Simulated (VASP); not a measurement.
Computed with PBE GGA, VASP's PBE PAW potentials (set 64) (plane waves; VASP).

A VASP calculation is set up with these files.

File KPOINTS:
```
Automatic mesh
0
Gamma
9 9 8
0 0 0
```

File POSCAR:
```
CuAu
2.85070
  1.0000000000   0.0000000000   0.0000000000
  0.0000000000   1.0000000000   0.0000000000
  0.0000000000   0.0000000000   1.2563966745
Cu Au
1 1
Direct
  0.5000000000   0.5000000000   0.5000000000
  0.0000000000   0.0000000000   0.0000000000
```

INCAR:
```
# general
SYSTEM  = CuAu
PREC    = Accurate
ENCUT   = 300
LREAL   = .False.
LASPH   = .True.   # aspherical one-centre terms

# electronic loop
EDIFF   = 1E-6   # SCF stop (eV)
NELM    = 100
ALGO    = Normal
LMAXMIX = 6

# smearing
ISMEAR  = 0   # Gaussian
SIGMA   = 0.1   # width (eV)

# functional
GGA     = PE   # PBE

# spin
ISPIN   = 2   # spin-polarised

# ions
ISIF    = 2   # forces and stress, cell fixed

# output
LWAVE   = .False.
LCHARG  = .False.
LORBIT  = 11
```

POTCAR, in this order: Cu Au (PBE.64 set). Program: vasp_std. The INCAR's line for the spin-polarised start is left out here.

The resulting files:

**OSZICAR**
```
       N       E                     dE             d eps       ncg     rms          rms(c)
DAV:   1     0.914356304402E+02    0.91436E+02   -0.77803E+03  4904   0.128E+03
DAV:   2    -0.555708140302E+01   -0.96993E+02   -0.92175E+02  4640   0.257E+02
DAV:   3    -0.800155241096E+01   -0.24445E+01   -0.24107E+01  5648   0.484E+01
DAV:   4    -0.802797715899E+01   -0.26425E-01   -0.26421E-01  5007   0.433E+00
DAV:   5    -0.802887779919E+01   -0.90064E-03   -0.90063E-03  6737   0.890E-01    0.115E+01
DAV:   6    -0.752739166147E+01    0.50149E+00   -0.87767E+00  4621   0.815E+01    0.551E+00
DAV:   7    -0.712160110188E+01    0.40579E+00   -0.32556E+00  5512   0.859E+01    0.565E+00
DAV:   8    -0.706794740362E+01    0.53654E-01   -0.25573E-01  5953   0.126E+01    0.272E+00
DAV:   9    -0.706086069119E+01    0.70867E-02   -0.23074E-02  6943   0.349E+00    0.165E-01
DAV:  10    -0.706047141180E+01    0.38928E-03   -0.26350E-03  5916   0.657E-01    0.746E-02
DAV:  11    -0.706047730949E+01   -0.58977E-05   -0.60149E-05  5872   0.965E-02    0.349E-02
DAV:  12    -0.706047540377E+01    0.19057E-05   -0.21730E-05  5813   0.572E-02    0.198E-02
DAV:  13    -0.706047313853E+01    0.22652E-05   -0.27242E-06  3479   0.595E-02    0.234E-03
DAV:  14    -0.706047303923E+01    0.99296E-07   -0.33106E-07  2698   0.749E-03
   1 F= -.70604730E+01 E0= -.70590230E+01  d E =-.290013E-02  mag=    -0.0000
```

OUTCAR:
```
------------------------ aborting loop because EDIFF is reached ----------------------------------------
  FORCE on cell =-STRESS in cart. coord.  units (eV):
  Direction    XX          YY          ZZ          XY          YZ          ZX
  --------------------------------------------------------------------------------------
  Total        0.3989404      0.3989404      0.7763445      0.0000000      0.0000000      0.0000000
  in kB       21.9602492     21.9602492     42.7350025      0.0000000      0.0000000      0.0000000
  external PRESSURE =      28.8851670 kB  Pullay stress =       0.0000000 kB
  volume of cell :       29.11
      direct lattice vectors                 reciprocal lattice vectors
     2.850700000  0.000000000  0.000000000     0.350791034  0.000000000  0.000000000
     0.000000000  2.850700000  0.000000000     0.000000000  0.350791034  0.000000000
     0.000000000  0.000000000  3.581610000     0.000000000  0.000000000  0.279204045
 POSITION                                       TOTAL-FORCE (eV/Angst)
 -----------------------------------------------------------------------------------
      1.42535      1.42535      1.79080         0.000000      0.000000      0.000000
      0.00000      0.00000      0.00000         0.000000      0.000000      0.000000
 -----------------------------------------------------------------------------------
    total drift:                                0.000000      0.000000      0.000000
  FREE ENERGIE OF THE ION-ELECTRON SYSTEM (eV)
  ---------------------------------------------------
  free  energy   TOTEN  =        -7.0604730392 eV

  energy  without entropy=       -7.0575729105  energy(sigma->0) =       -7.05902297

 total charge

# of ion       s       p       d       tot
------------------------------------------
    1        0.378   0.321   9.224   9.923
    2        0.610   0.417   8.694   9.720
--------------------------------------------------
tot          0.988   0.738  17.918  19.644

 magnetization (x)

# of ion       s       p       d       tot
------------------------------------------
    1       -0.000   0.000  -0.000  -0.000
    2       -0.000   0.000  -0.000  -0.000
--------------------------------------------------
tot         -0.000   0.000  -0.000  -0.000
```
(Selected blocks of OUTCAR.)

At this cut-off the stress carries a Pulay error, which pulls relaxed volumes low. The run has a spin-polarised start.

The structure comes from a computed database's CuAu entry; how it stands against other phases isn't given here. The cell was not relaxed at this level. The run is one of a series of settings (here ISPIN = 2 with a starting moment, where the base run is not spin-polarised), some of them coarse on purpose.
